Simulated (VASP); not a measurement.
## Whole or split: adsorption on zinc-blende ZnSe(110)

Do small molecules bind whole or split on this face, and how strongly? Model: zinc-blende ZnSe(110), 2 x 1, eight layers.

Calculated with VASP 6.6.1; PBE with D3(BJ); plane waves and PAW (Zn, Se), in the first sound run; inputs show where later runs differ.

This is a report of a sequence of runs, with most program output left out.

## Step 1: The structure

The cell holds 32 atoms: 16 Zn and 16 Se. Its edges and angles: a = 8.096 Å, b = 5.725 Å, c = 28.168 Å, α = 90.0°, β = 90.0°, γ = 90.0°. It derives from ZnSe. Vacuum lies along c.

## Step 2: Relax the state, PBE

State “clean”: the free atoms relax.

Level: PBE with D3(BJ); plane waves and PAW (Zn, Se).

INCAR

```
SYSTEM = ZnSe
PREC = Normal
ENCUT = 400
EDIFF = 1E-05
NELM = 120
ISMEAR = 0
SIGMA = 0.05
LREAL = Auto
ALGO = Fast
GGA = PE
IVDW = 12
NBANDS = 168
LASPH = .TRUE.
LORBIT = 11
LWAVE = .FALSE.
LCHARG = .FALSE.
NCORE = 4
IBRION = 2
NSW = 90
ISIF = 2
EDIFFG = -0.04
POTIM = 0.4
MAXMIX = 40
IDIPOL = 3
LDIPOL = .TRUE.
DIPOL = 0.5 0.5 0.5
ISYM = 0
```

POSCAR

```
ZnSe
1.0
    8.0959200970      0.0000000000      0.0000000000
    0.0000000000      5.7246800000      0.0000000000
    0.0000000000      0.0000000000     28.1678601690
Zn Se
16 16
Direct
    0.0000000000      0.0000000000      0.2485101800
    0.0000000000      0.0000000000      0.3922186490
    0.0000000000      0.0000000000      0.5359271170
    0.0000000000      0.0000000000      0.6796355860
    0.5000000000      0.0000000000      0.2485101800
    0.5000000000      0.0000000000      0.3922186490
    0.5000000000      0.0000000000      0.5359271170
    0.5000000000      0.0000000000      0.6796355860
    0.2500000000      0.5000000000      0.3203644140
    0.2500000000      0.5000000000      0.4640728830
    0.2500000000      0.5000000000      0.6077813510
    0.2500000000      0.5000000000      0.7514898200
    0.7500000000      0.5000000000      0.3203644140
    0.7500000000      0.5000000000      0.4640728830
    0.7500000000      0.5000000000      0.6077813510
    0.7500000000      0.5000000000      0.7514898200
    0.2500000000      0.2500000000      0.2485101800
    0.2500000000      0.2500000000      0.3922186490
    0.2500000000      0.2500000000      0.5359271170
    0.2500000000      0.2500000000      0.6796355860
    0.7500000000      0.2500000000      0.2485101800
    0.7500000000      0.2500000000      0.3922186490
    0.7500000000      0.2500000000      0.5359271170
    0.7500000000      0.2500000000      0.6796355860
    0.0000000000      0.7500000000      0.3203644140
    0.0000000000      0.7500000000      0.4640728830
    0.0000000000      0.7500000000      0.6077813510
    0.0000000000      0.7500000000      0.7514898200
    0.5000000000      0.7500000000      0.3203644140
    0.5000000000      0.7500000000      0.4640728830
    0.5000000000      0.7500000000      0.6077813510
    0.5000000000      0.7500000000      0.7514898200
```

KPOINTS

```
Automatic mesh
0
Monkhorst-Pack
2 2 1
0 0 0
```

PAW data sets: Zn and Se (PBE family, release 64).

Run with:

```sh
$ mpirun -np 4 vasp_std
```

Elapsed: 6.7 min, on 4 MPI ranks of Intel Xeon 6975P-C (Granite Rapids), shared host; peak memory 1.1 GiB; 27 min of CPU time.

This run gave:

```
energy(sigma→0) of the program : -103.5716 eV
ionic steps                    : 19
```

## Step 3: Potential of the state, PBE

State “clean”: a tighter run that also writes the potential.

Level: PBE with D3(BJ); plane waves and PAW (Zn, Se).

INCAR

```
SYSTEM = ZnSe
PREC = Normal
ENCUT = 400
EDIFF = 1E-06
NELM = 120
ISMEAR = 0
SIGMA = 0.05
LREAL = Auto
ALGO = Fast
GGA = PE
IVDW = 12
NBANDS = 168
LASPH = .TRUE.
LORBIT = 11
LWAVE = .FALSE.
LCHARG = .TRUE.
NCORE = 4
IDIPOL = 3
LDIPOL = .TRUE.
DIPOL = 0.5 0.5 0.5
LVHAR = .TRUE.
LVACPOTAV = .TRUE.
NEDOS = 1500
```

POSCAR

```
ZnSe
1.0
    8.0959200970      0.0000000000      0.0000000000
    0.0000000000      5.7246800000      0.0000000000
    0.0000000000      0.0000000000     28.1678601690
Zn Se
16 16
Direct
    0.0000000589      0.0589369278      0.2690034828
    0.9999999462      0.9923009262      0.3953206307
    0.9999998727      0.9920474859      0.5368572346
    0.0000000237      0.9848856230      0.6815440674
    0.5000000696      0.0589369924      0.2690035084
    0.4999998973      0.9923008235      0.3953206080
    0.4999999470      0.9920474366      0.5368572109
    0.4999999935      0.9848857519      0.6815440572
    0.2500000193      0.4848846754      0.3184564438
    0.2499999859      0.4920494588      0.4631408401
    0.2499999100      0.4923000511      0.6046778063
    0.2499999846      0.5589283411      0.7309989520
    0.7500000368      0.4848845576      0.3184564255
    0.7499998874      0.4920494760      0.4631408375
    0.7499999459      0.4923001924      0.6046777614
    0.7500000445      0.5589288470      0.7309990878
    0.2499999388      0.2557588947      0.2451086299
    0.2500000818      0.2411899211      0.3922983940
    0.2500000424      0.2395545229      0.5343798240
    0.2500000370      0.2353313222      0.6760584214
    0.7500000252      0.2557586536      0.2451086509
    0.7499999693      0.2411899069      0.3922984141
    0.7500000234      0.2395544892      0.5343798554
    0.7500000116      0.2353307018      0.6760583733
    0.0000000587      0.7353274430      0.3239421557
    0.9999999894      0.7395542432      0.4656192088
    0.9999999304      0.7411911807      0.6077015096
    0.9999998114      0.7557588858      0.7548923576
    0.5000000487      0.7353275548      0.3239421781
    0.4999999777      0.7395543143      0.4656191911
    0.5000001063      0.7411912349      0.6077015086
    0.5000003245      0.7557591642      0.7548923730
```

KPOINTS is that of step 2.

Run with:

```sh
$ mpirun -np 4 vasp_std
```

The job ended after 32 s (4 MPI ranks; peak memory 0.95 GiB; 2 min of CPU time).

This run gave:

- energy(sigma→0) of the program: -103.5716 eV

## Step 4: Relax the state, PBE

State “HF, whole”: the free atoms relax.

This step took 2 runs, an earlier one stopped by its limit of time or steps; the last is shown.

Level: PBE with D3(BJ); plane waves and PAW (Zn, Se, F, H).

System, named by how it was started: HF on zinc-blende ZnSe(110), 2 x 1, eight layers. The cell holds 34 atoms: 16 Zn, 16 Se, 1 F and 1 H. Its edges and angles: a = 8.096 Å, b = 5.725 Å, c = 30.460 Å, α = 90.0°, β = 90.0°, γ = 90.0°. It derives from ZnSe. Vacuum lies along c.

INCAR

```
SYSTEM = Zn16HSe16F
PREC = Normal
ENCUT = 400
EDIFF = 1E-05
NELM = 120
ISMEAR = 0
SIGMA = 0.05
LREAL = Auto
ALGO = Fast
GGA = PE
IVDW = 12
NBANDS = 172
LASPH = .TRUE.
LORBIT = 11
LWAVE = .FALSE.
LCHARG = .FALSE.
NCORE = 4
IBRION = 1
NSW = 90
ISIF = 2
EDIFFG = -0.04
POTIM = 0.3
MAXMIX = 40
IDIPOL = 3
LDIPOL = .TRUE.
DIPOL = 0.5 0.5 0.48
ISYM = 0
```

POSCAR

```
Zn16HSe16F
1.0
    8.0959200970      0.0000000000      0.0000000000
    0.0000000000      5.7246800000      0.0000000000
    0.0000000000      0.0000000000     30.4602670040
Zn Se F H
16 16 1 1
Direct
    0.0009911330      0.0568741792      0.2496580995
    0.0009889661      0.9943842590      0.3664535532
    0.0019701159      0.9974089393      0.4964724310
    0.0056502451      0.9968090526      0.6282167802
    0.5008679074      0.0579838517      0.2496435815
    0.5012587934      0.9919958853      0.3664101097
    0.5020200354      0.9972519390      0.4963901071
    0.5023145471      0.9856248818      0.6296331137
    0.2508778097      0.4864426116      0.2964715575
    0.2504167514      0.4947898958      0.4290742531
    0.2530765950      0.4965765539      0.5596278843
    0.2563243266      0.5554911598      0.6788970484
    0.7511932435      0.4865535551      0.2965200082
    0.7513891733      0.4959369498      0.4291353965
    0.7518948394      0.4970107239      0.5596203312
    0.7504320008      0.5565458428      0.6764628376
    0.2506277706      0.2571531256      0.2285302680
    0.2512277441      0.2408916392      0.3640927999
    0.2522221563      0.2430038964      0.4947680460
    0.2553691489      0.2419473078      0.6256146784
    0.7511389135      0.2569106993      0.2285847950
    0.7508687902      0.2413670260      0.3641142114
    0.7523254674      0.2430184622      0.4947252521
    0.7520193373      0.2377752791      0.6247922760
    0.0011281027      0.7356335026      0.3009541521
    0.0011114089      0.7417002554      0.4312818391
    0.0028873659      0.7446015253      0.5617123694
    0.0005307321      0.7623307501      0.6959152474
    0.5012344607      0.7354969867      0.3006443322
    0.5009255560      0.7400851337      0.4312969623
    0.5026798484      0.7450989214      0.5616157873
    0.5050995659      0.7634674397      0.6978506088
    0.2116609669      0.4496761078      0.7603063321
    0.1295286169      0.5679092252      0.7560798990
```

KPOINTS is that of step 3.

PAW data sets: Zn, Se, F and H (PBE family, release 64).

Run with:

```sh
$ mpirun -np 4 vasp_std
```

Run time: 78 s. Hardware: 4 MPI ranks; peak memory 1.1 GiB; 5.1 min of CPU time.

Read from the output:

```
energy(sigma→0) of the program : -111.7271 eV
ionic steps                    : 5
```

## Step 5: Potential of the state, PBE

State “HF, whole”: a tighter run that also writes the potential.

Level: PBE with D3(BJ); plane waves and PAW (Zn, Se, F, H).

INCAR

```
SYSTEM = Zn16HSe16F
PREC = Normal
ENCUT = 400
EDIFF = 1E-06
NELM = 120
ISMEAR = 0
SIGMA = 0.05
LREAL = Auto
ALGO = Fast
GGA = PE
IVDW = 12
NBANDS = 172
LASPH = .TRUE.
LORBIT = 11
LWAVE = .FALSE.
LCHARG = .FALSE.
NCORE = 4
IDIPOL = 3
LDIPOL = .TRUE.
DIPOL = 0.5 0.5 0.48
LVHAR = .TRUE.
LVACPOTAV = .TRUE.
NEDOS = 1500
```

POSCAR

```
Zn16HSe16F
1.0
    8.0959200970      0.0000000000      0.0000000000
    0.0000000000      5.7246800000      0.0000000000
    0.0000000000      0.0000000000     30.4602670040
Zn Se F H
16 16 1 1
Direct
    0.0010145116      0.0577241190      0.2498906679
    0.0009525834      0.9945252625      0.3663549298
    0.0020109845      0.9970507424      0.4964719319
    0.0054253077      0.9970897846      0.6282874948
    0.5009018523      0.0585923891      0.2498400223
    0.5012630186      0.9921035237      0.3663047476
    0.5020133277      0.9972179018      0.4963489942
    0.5024749585      0.9858844332      0.6296876825
    0.2510242770      0.4857924080      0.2963867627
    0.2507213678      0.4949271880      0.4292368050
    0.2527746538      0.4965739931      0.5597924620
    0.2567054720      0.5555685588      0.6787579189
    0.7512009903      0.4857616329      0.2963860676
    0.7513088727      0.4956924057      0.4292616730
    0.7519235819      0.4971824576      0.5596543732
    0.7505313209      0.5579173630      0.6761752499
    0.2508685050      0.2566827137      0.2284757274
    0.2513272566      0.2411103252      0.3640873667
    0.2520675488      0.2427991123      0.4948358104
    0.2552813358      0.2416895131      0.6255939808
    0.7512112351      0.2566369374      0.2285058146
    0.7507451731      0.2414839386      0.3641508885
    0.7522472210      0.2430153559      0.4947716745
    0.7519875509      0.2379699689      0.6248048208
    0.0011465337      0.7356894450      0.3009479049
    0.0011694355      0.7416715941      0.4311988788
    0.0028302388      0.7445102103      0.5617558006
    0.0005977163      0.7625451234      0.6959397270
    0.5011695796      0.7355473194      0.3007011674
    0.5009813203      0.7407190791      0.4312265511
    0.5024991235      0.7449054504      0.5616210979
    0.5050991531      0.7633511187      0.6977353203
    0.2114277300      0.4487840134      0.7601923010
    0.1293486982      0.5670321817      0.7561843333
```

KPOINTS is that of step 4.

Run with:

```sh
$ mpirun -np 4 vasp_std
```

The job ended after 52 s (4 MPI ranks; peak memory 1.1 GiB).

Numbers from this step:

| Quantity | Value |
| --- | --- |
| energy(sigma→0) of the program | -111.7271 eV |

## Step 6: Free molecule: HF, PBE

Each gas relaxes alone in a box.

Level: PBE with D3(BJ); plane waves and PAW (F, H).

System, named by how it was started: HF. The cell holds 2 atoms: 1 F and 1 H. Its edges and angles: a = 10.000 Å, b = 10.500 Å, c = 12.000 Å, α = 90.0°, β = 90.0°, γ = 90.0°. Vacuum lies along a, b and c.

INCAR

```
SYSTEM = HF
PREC = Normal
ENCUT = 400
EDIFF = 1E-05
NELM = 120
ISMEAR = 0
SIGMA = 0.01
LREAL = Auto
ALGO = Normal
GGA = PE
IVDW = 12
NBANDS = 10
LASPH = .TRUE.
LORBIT = 11
LWAVE = .FALSE.
LCHARG = .FALSE.
NCORE = 2
IBRION = 2
NSW = 60
ISIF = 2
EDIFFG = -0.03
POTIM = 0.4
MAXMIX = 40
ISYM = 0
```

POSCAR

```
HF
1.0
   10.0000000000      0.0000000000      0.0000000000
    0.0000000000     10.5000000000      0.0000000000
    0.0000000000      0.0000000000     12.0000000000
F H
1 1
Direct
    0.5000000000      0.5000000000      0.5389125000
    0.5000000000      0.5000000000      0.4610875000
```

KPOINTS

```
Automatic mesh
0
Gamma
1 1 1
0 0 0
```

The projector-augmented-wave data sets are F and H (PBE family, release 64).

Run with:

```sh
$ mpirun -np 2 vasp_gam
```

Wall time 11 s (2 MPI ranks); peak memory 0.53 GiB; 21 s of CPU time.

Numbers from this step:

- energy(sigma→0) of the program: -7.9038 eV
- ionic steps: 3

## Step 7: Other level, r2SCAN+rVV10

The geometry is held, and the energy is taken at another level.

Level: r2SCAN with rVV10; plane waves and PAW (Zn, Se, F, H).

System, named by how it was started: HF on zinc-blende ZnSe(110), 2 x 1, eight layers. The cell holds 34 atoms: 16 Zn, 16 Se, 1 F and 1 H. Cell: a = 8.096 Å, b = 5.725 Å, c = 30.460 Å, α = 90.0°, β = 90.0°, γ = 90.0°. It derives from ZnSe. Vacuum lies along c.

INCAR

```
SYSTEM = Zn16HSe16F
PREC = Normal
ENCUT = 400
EDIFF = 1E-05
NELM = 120
ISMEAR = 0
SIGMA = 0.05
LREAL = Auto
ALGO = Normal
METAGGA = R2SCAN
LUSE_VDW = .TRUE.
IVDW_NL = 2
BPARAM = 11.95
CPARAM = 0.0093
LASPH = .TRUE.
NBANDS = 172
LORBIT = 11
LWAVE = .FALSE.
LCHARG = .FALSE.
NCORE = 4
IDIPOL = 3
LDIPOL = .TRUE.
DIPOL = 0.5 0.5 0.48
ISYM = 0
```

POSCAR

```
Zn16HSe16F
1.0
    8.0959200970      0.0000000000      0.0000000000
    0.0000000000      5.7246800000      0.0000000000
    0.0000000000      0.0000000000     30.4602670040
Zn Se F H
16 16 1 1
Direct
    0.0010145116      0.0577241190      0.2498906679
    0.0009525834      0.9945252625      0.3663549298
    0.0020109845      0.9970507424      0.4964719319
    0.0054253077      0.9970897846      0.6282874948
    0.5009018523      0.0585923891      0.2498400223
    0.5012630186      0.9921035237      0.3663047476
    0.5020133277      0.9972179018      0.4963489942
    0.5024749585      0.9858844332      0.6296876825
    0.2510242770      0.4857924080      0.2963867627
    0.2507213678      0.4949271880      0.4292368050
    0.2527746538      0.4965739931      0.5597924620
    0.2567054720      0.5555685588      0.6787579189
    0.7512009903      0.4857616329      0.2963860676
    0.7513088727      0.4956924057      0.4292616730
    0.7519235819      0.4971824576      0.5596543732
    0.7505313209      0.5579173630      0.6761752499
    0.2508685050      0.2566827137      0.2284757274
    0.2513272566      0.2411103252      0.3640873667
    0.2520675488      0.2427991123      0.4948358104
    0.2552813358      0.2416895131      0.6255939808
    0.7512112351      0.2566369374      0.2285058146
    0.7507451731      0.2414839386      0.3641508885
    0.7522472210      0.2430153559      0.4947716745
    0.7519875509      0.2379699689      0.6248048208
    0.0011465337      0.7356894450      0.3009479049
    0.0011694355      0.7416715941      0.4311988788
    0.0028302388      0.7445102103      0.5617558006
    0.0005977163      0.7625451234      0.6959397270
    0.5011695796      0.7355473194      0.3007011674
    0.5009813203      0.7407190791      0.4312265511
    0.5024991235      0.7449054504      0.5616210979
    0.5050991531      0.7633511187      0.6977353203
    0.2114277300      0.4487840134      0.7601923010
    0.1293486982      0.5670321817      0.7561843333
```

KPOINTS

```
Automatic mesh
0
Monkhorst-Pack
2 2 1
0 0 0
```

Potentials, in the order of the species: Zn, Se, F and H (PBE family, release 64).

Run with:

```sh
$ mpirun -np 4 vasp_std
```

The job ended after 3.2 min (4 MPI ranks; peak memory 1.7 GiB).

Read from the output:

```
energy(sigma→0) of the program : -396.0662 eV
```

## Step 8: The energy by hand

For “HF, whole”, from the relaxed energies at PBE+D3(BJ): [-111.727 − (-103.572) − (1) × (-7.904)] = -0.25 eV.

## Step 9: All members

The other members went through these steps as far as the tables show, with one cutoff; 48 runs are not shown, of which 18 ended short or failed. The session took 40 core hours (wall time by ranks) on a shared machine.

Adsorption energy against the free molecule; static energies, no zero-point or thermal terms; gaps and levels are left out, since the shifted mesh misses the zone centre.

| state | from state | gas taken up (+) or given off (-) | energy, PBE+D3(BJ) (eV) | energy, r2SCAN+rVV10 (eV) |
| --- | --- | --- | --- | --- |
| clean |  |  |  |  |
| H2O, whole | clean | +1 H2O | -0.68 | -0.80 |
| H2O, split | clean | +1 H2O | -0.68 | -0.83 |
| HF, whole | clean | +1 HF | -0.25 | -0.33 |
| HF, split | clean | +1 HF | -0.27 | -0.36 |
| HCl, whole | clean | +1 HCl | -0.30 | -0.35 |
| HCl, split | clean | +1 HCl | -0.46 | -0.56 |
| H2S, whole | clean | +1 H2S | -0.72 | -0.73 |
| H2S, split | clean | +1 H2S | -0.72 | -0.74 |

A blank entry does not apply, was not run or did not finish.

| state | nearest pair between the added atoms and the rest | its distance (Å) | residual force where the relaxation ended short (eV/Å) |
| --- | --- | --- | --- |
| clean |  |  |  |
| H2O, whole | O-Zn | 2.21 | 0.09 |
| H2O, split | O-Zn | 2.19 | 0.08 |
| HF, whole | H-Se | 2.39 |  |
| HF, split | H-Se | 2.44 |  |
| HCl, whole | H-Se | 2.61 |  |
| HCl, split | H-Se | 1.49 |  |
| H2S, whole | H-Se | 2.50 |  |
| H2S, split | H-Se | 2.49 |  |

## Step 10: What came out

| Property | Result |
| --- | --- |
| H2O, whole | binding -0.68 eV |
| H2O, split | binding -0.68 eV |
| HF, whole | binding -0.25 eV |
| HF, split | binding -0.27 eV |
| HCl, whole | binding -0.30 eV |
| HCl, split | binding -0.46 eV |
| H2S, whole | binding -0.72 eV |
| H2S, split | binding -0.72 eV |

In words: At PBE+D3(BJ), taking the lower tabled end of each molecule, H2S binds most strongly (-0.72 eV) and, of those with both ends, HF least (-0.27 eV). The split start ends lower for HCl. For H2O, HF and H2S both starts end within 0.05 eV of each other. The names give the start; a molecule may split or join in the relaxation. H2O, HF and H2S started split and ended with no hydrogen bound to the surface. r2SCAN+rVV10 on the same geometries moves the energies by -0.14 to -0.01 eV. Begun but not finished, and so missing from tables and rankings: NH3, whole, NH3, split, CH3OH, whole and CH3OH, split. Relaxations that ended short were kept, and marked by their residual force, under a picked 0.12 eV/Å. Energies that differ by a few hundredths of an eV are ties at this force threshold. One start was relaxed for each state, in a small cell at high coverage; entropy of the gases, which favours steps that give off gas, is left out.

[Lines on the potential files, build, host, timing and source positions are cut from VASP's logs without a mark.]

[Logs are printed without paths, hosts, clocks, repeated set-up lines and the standing remarks that a program may print on its own settings, such as how far it seeks lower states.]

[Hosts, paths, dates, database ids (printed as entryN), source tags and the programs' standing remarks are cut or masked in the printed files.]

[In band tables of VASP the shares of atoms and orbitals are scaled to a sum of 1 inside the atoms' spheres.]
